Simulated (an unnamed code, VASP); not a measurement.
# ZrS2 (1T-ZrS2 bilayer, AA) in two plane-wave programs, part 2 of 2

Aim: how closely do two programs agree when they are given the same cell, functional and k mesh? Of the first pair: The structure shown is the start of the unnamed-code relaxation below; VASP solves that cell, so the two are compared at the walk's first step.

VASP 6.6.1 and the unnamed code.

So far: The structure; the unnamed code: relaxation, PBE with D3(BJ); VASP: single point, PBE with D3(BJ), start cell, pair 1.

## (3) VASP: single point, PBE with D3(BJ), start cell, pair 1 (continued)

Level of this step: PBE with D3(BJ); plane waves and PAW (S, Zr_sv) (VASP).

Numbers of over 12 decimals in the logs are rounded to 6 here.

Parts of OUTCAR (step 3):

```text
ion  position               nearest neighbor table
   1  0.667  0.333  0.212-   5 2.64   5 2.64   5 2.64
   2  0.333  0.667  0.287-   5 2.64   5 2.64   5 2.64
   3  0.667  0.333  0.357-   6 2.64   6 2.64   6 2.64
   4  0.333  0.667  0.432-   6 2.64   6 2.64   6 2.64
   5  0.000  0.000  0.249-   2 2.64   2 2.64   1 2.64   1 2.64   2 2.64   1 2.64
   6  0.000  0.000  0.394-   3 2.64   3 2.64   4 2.64   4 2.64   3 2.64   4 2.64

  LATTYP: Found a hexagonal cell.
 ALAT       =     3.6800000000
 C/A-ratio  =    11.5226133152

 Subroutine GETGRP returns: Found 12 space group operations
 (whereof  6 operations were pure point group operations)

The static configuration has the point symmetry C_3v.
 The point group associated with its full space group is D_3d.

 Found     19 irreducible k-points:

   k-points           NKPTS =     19   k-points in BZ     NKDIM =     19   number of bands    NBANDS=     30

   dimension x,y,z NGX =    24 NGY =   24 NGZ =  280
   dimension x,y,z NGXF=    48 NGYF=   48 NGZF=  560

   ENCUT  =  400.0 eV  29.40 Ry    5.42 a.u.   6.00  6.00 69.15*2*pi/ulx,y,z

   NELECT =      48.0000    total number of electrons

 k-points in reciprocal lattice and weights: Automatic mesh
   0.00000000  0.00000000  0.00000000       0.007
   0.08333333 -0.00000000  0.00000000       0.042
   0.16666667  0.00000000  0.00000000       0.042
   0.25000000 -0.00000000  0.00000000       0.042
   0.33333333  0.00000000  0.00000000       0.042
   0.41666667  0.00000000  0.00000000       0.042
   0.50000000 -0.00000000  0.00000000       0.021
   0.08333333  0.08333333  0.00000000       0.042
   0.16666667  0.08333333  0.00000000       0.083
[...]
0.33333333  0.25000000  0.00000000       0.083
   0.33333333  0.33333333  0.00000000       0.014

 dipolmoment           0.000000      0.000000     -0.000001 electrons x Angstroem

 average (electrostatic) potential at core
       1 -93.7548       2 -93.7921       3 -93.7921       4 -93.7548       5 -87.5803
       6 -87.5803

 E-fermi :  -2.9723

 k-point     1 :       0.0000    0.0000    0.0000
  band No.  band energies     occupation
    ...
     20      -3.8803      2.00000
     21      -3.3930      1.99956
     22      -3.3930      1.99956
     23      -3.3251      1.99828
     24      -3.3251      1.99828
     25      -1.7415      0.00000
     26      -1.7415      0.00000
     27      -1.7286      0.00000
     28      -1.7286      0.00000
     29      -1.3399      0.00000
    ...

 k-point     2 :       0.0833   -0.0000    0.0000
  band No.  band energies     occupation
    ...
     20      -3.9034      2.00000
     21      -3.7820      2.00000
     22      -3.7348      2.00000
     23      -3.5780      1.99999
     24      -3.5008      1.99995
     25      -1.7140      0.00000
     26      -1.7055      0.00000
     27      -1.5300      0.00000
     28      -1.5176      0.00000
     29      -1.2303      0.00000
    ...

 k-point     3 :       0.1667    0.0000    0.0000
  band No.  band energies     occupation
    ...
     20      -4.6782      2.00000
     21      -4.1563      2.00000
     22      -3.9135      2.00000
     23      -3.8252      2.00000
     24      -3.7359      2.00000
     25      -1.8600      0.00000
     26      -1.8417      0.00000
     27      -1.1115      0.00000
     28      -1.1051      0.00000
     29      -0.9431      0.00000
    ...

 Edisp (eV)   -1.67505

  Total      -5.59242    -5.59242    -8.99076     0.00000     0.00000     0.00000
  in kB     -18.01712   -18.01711   -28.96555     0.00000     0.00000     0.00000
  external pressure =      -21.67 kB  Pullay stress =        0.00 kB

  energy-cutoff  :      400.00
  volume of cell :      497.31
      direct lattice vectors                 reciprocal lattice vectors
     3.680000000  0.000000000  0.000000000     0.271739130  0.156888684  0.000000000
    -1.840000000  3.186973000  0.000000000     0.000000000  0.313777368  0.000000000
     0.000000000  0.000000000 42.403217000     0.000000000  0.000000000  0.023583116

 POSITION                                       TOTAL-FORCE (eV/Angst)
 -----------------------------------------------------------------------------------
      1.84000      1.06232      9.00000         0.000000      0.000000      1.354971
     -0.00000      2.12465     12.15080        -0.000000      0.000000     -1.307782
      1.84000      1.06232     15.15080         0.000000     -0.000000      1.307782
     -0.00000      2.12465     18.30161        -0.000000      0.000000     -1.354971
      0.00000      0.00000     10.57540         0.000000     -0.000000      0.037581
      0.00000      0.00000     16.72621         0.000000     -0.000000     -0.037581
 -----------------------------------------------------------------------------------
    total drift:                                0.000000      0.000000     -0.000036

  FREE ENERGIE OF THE ION-ELECTRON SYSTEM (eV)
  ---------------------------------------------------
  free  energy   TOTEN  =       -44.2069735650 eV

  energy  without entropy=      -44.2069435732  energy(sigma->0) =      -44.20695857

 vacuum level on the upper side and lower side of the slab         3.031         3.031

 total charge
# of ion       s       p       d       tot
------------------------------------------
    1        1.348   2.362   0.000   3.710
    2        1.349   2.360   0.000   3.709
    3        1.349   2.360   0.000   3.709
    4        1.348   2.362   0.000   3.710
    5        2.162   6.008   1.362   9.532
    6        2.162   6.008   1.362   9.532
--------------------------------------------------
tot          9.719  21.460   2.725  33.903

[... 3 further parts left out ...]
```

## (4) Side by side

Known differences besides the potentials themselves: the unnamed code cuts the interaction across the vacuum, VASP repeats the sheet with a dipole correction (LDIPOL); the cutoff is 420 eV in the unnamed code and 400 eV in VASP. Total energies have different zeros and are not compared.

Forces (eV/Å; atoms numbered as in POSCAR):

| atom | unnamed code x, y, z | VASP x, y, z |
| --- | --- | --- |
| S1 | 0.000, 0.000, 1.362 | 0.000, 0.000, 1.355 |
| S2 | 0.000, 0.000, -1.314 | 0.000, 0.000, -1.308 |
| S3 | 0.000, 0.000, 1.314 | 0.000, 0.000, 1.308 |
| S4 | 0.000, 0.000, -1.362 | 0.000, 0.000, -1.355 |
| Zr5 | 0.000, 0.000, 0.038 | 0.000, 0.000, 0.038 |
| Zr6 | 0.000, 0.000, -0.038 | 0.000, 0.000, -0.038 |

The forces differ by 3.1 meV/Å r.m.s., which is 0.5 % of the r.m.s. force of 0.628 eV/Å (both taken over all components). Where the cell holds vacuum, a pressure given here is an average over it and none of the material.

## (5) the unnamed code: relaxation, PBE with D3(BJ)

This run makes the geometry at which the two programs are then compared.

The structure compared here is the end of the unnamed-code relaxation.

This is the run of step 2 again, met here at its other cell.

## (6) VASP: single point, PBE with D3(BJ), relaxed cell, pair 2

The same cell, functional, mesh and smearing now go to VASP, with its own data sets.

Input file INCAR:

```
SYSTEM = ZrS2
PREC = Accurate
ENCUT = 400
EDIFF = 1E-06
NELM = 120
ISMEAR = -1
SIGMA = 0.05
LREAL = .FALSE.
ALGO = Normal
GGA = PE
IVDW = 12
NBANDS = 30
LASPH = .TRUE.
LORBIT = 11
LWAVE = .FALSE.
LCHARG = .FALSE.
ISIF = 2
LDIPOL = .TRUE.
IDIPOL = 3
DIPOL = 0.5 0.5 0.322
LVHAR = .TRUE.
GGA_COMPAT = .FALSE.
EFERMI = MIDGAP
NELMDL = -8
KPAR = 2
```

Input file POSCAR:

```
ZrS2
1.0
    3.6409120185      0.0000000000      0.0000000000
   -1.8204560092      3.1531223009      0.0000000000
    0.0000000000      0.0000000000     42.4032165235
S Zr
4 2
Direct
    0.6666666667      0.3333333333      0.2197111222
    0.3333333333      0.6666666667      0.2885950818
    0.6666666667      0.3333333333      0.3552619295
    0.3333333333      0.6666666667      0.4241458891
    0.0000000000      0.0000000000      0.2541854536
    0.0000000000      0.0000000000      0.3896715577
```

Input file KPOINTS:

```
Automatic mesh
0
Gamma
12 12 1
0 0 0
```

Potentials, in the order of the species: S and Zr_sv (PBE family, release 64).

Run with:

```bash
$ mpirun -np 2 vasp_std
```

Output:

```text
[... set-up lines as in an earlier step ...]
 entering main loop
       N       E                     dE             d eps       ncg     rms          rms(c)
DAV:   1     0.397261664950E+03    0.39726E+03   -0.18177E+04  1436   0.101E+03
DAV:   2     0.691785492394E+01   -0.39034E+03   -0.38201E+03  1588   0.271E+02
DAV:   3    -0.434196438337E+02   -0.50337E+02   -0.49885E+02  1644   0.916E+01
DAV:   4    -0.468769335569E+02   -0.34573E+01   -0.34481E+01  1796   0.213E+01
[...]
DAV:  25    -0.427978196754E+02   -0.45347E-05   -0.10307E-07   654   0.984E-04    0.970E-04
DAV:  26    -0.427978247464E+02   -0.50710E-05   -0.18925E-07   722   0.946E-04    0.720E-04
DAV:  27    -0.427978253587E+02   -0.61230E-06   -0.26382E-08   570   0.538E-04
   1 F= -.44603297E+02 E0= -.44603296E+02  d E =-.286633E-05
```

OUTCAR, selected parts (step 6):

```text
 Edisp (eV)   -1.80547

  Total      -0.04567    -0.04567    -0.04787    -0.00000     0.00000    -0.00000
  in kB      -0.15032    -0.15032    -0.15754    -0.00000     0.00000    -0.00000
  external pressure =       -0.15 kB  Pullay stress =        0.00 kB

 POSITION                                       TOTAL-FORCE (eV/Angst)
 -----------------------------------------------------------------------------------
      1.82046      1.05104      9.31646         0.000000     -0.000000     -0.009063
     -0.00000      2.10208     12.23736         0.000000     -0.000000      0.007809
      1.82046      1.05104     15.06425        -0.000000      0.000000     -0.007809
     -0.00000      2.10208     17.98515        -0.000000      0.000000      0.009063
      0.00000      0.00000     10.77828         0.000000     -0.000000      0.002645
      0.00000      0.00000     16.52333        -0.000000     -0.000000     -0.002645
 -----------------------------------------------------------------------------------
    total drift:                                0.000000     -0.000000     -0.000178

  FREE ENERGIE OF THE ION-ELECTRON SYSTEM (eV)
  ---------------------------------------------------
  free  energy   TOTEN  =       -44.6032971387 eV

  energy  without entropy=      -44.6032942724  energy(sigma->0) =      -44.60329571

[... 1 part as in an earlier step ...]

[... 2 further parts left out ...]
[key lines of the parts left out:]
E-fermi :  -2.8263
```

## (7) Side by side

Compared:

| quantity | unnamed code | VASP | difference |
| --- | --- | --- | --- |
| gap on the k mesh (eV) | 1.010 | 1.008 | +0.003 |

The largest component of a force difference here is 10 meV/Å. A gap on the mesh is an upper bound, since the band edges may lie between its points. Where the cell holds vacuum, a pressure given here is an average over it and none of the material.

## (8) Summary of results

| Property | Result |
| --- | --- |
| r.m.s. force difference (single point, PBE with D3(BJ), start cell, pair 1) | 0.49 % of the r.m.s. force |
| difference in gap on the k mesh (single point, PBE with D3(BJ), relaxed cell, pair 2) | 0.0026 eV |

**Reading.** The r.m.s. force difference is 0.49 % of the r.m.s. force (single point, PBE with D3(BJ), start cell, pair 1), within the 3 % picked in this series as the mark of a large difference. Such differences can come from data sets, numerical settings and the points named under the comparisons, not from the functional's error against experiment.

[Lines on the potential files, build, host, timing and source positions are cut from VASP's logs without a mark.]

[Logs are printed without paths, hosts, clocks, repeated set-up lines and the standing remarks that a program may print on its own settings, such as how far it seeks lower states.]

[Hosts, paths, dates, database ids (printed as entryN), source tags and the programs' standing remarks are cut or masked in the printed files.]

[VASP runs that did not converge can be left out without a line of their own.]
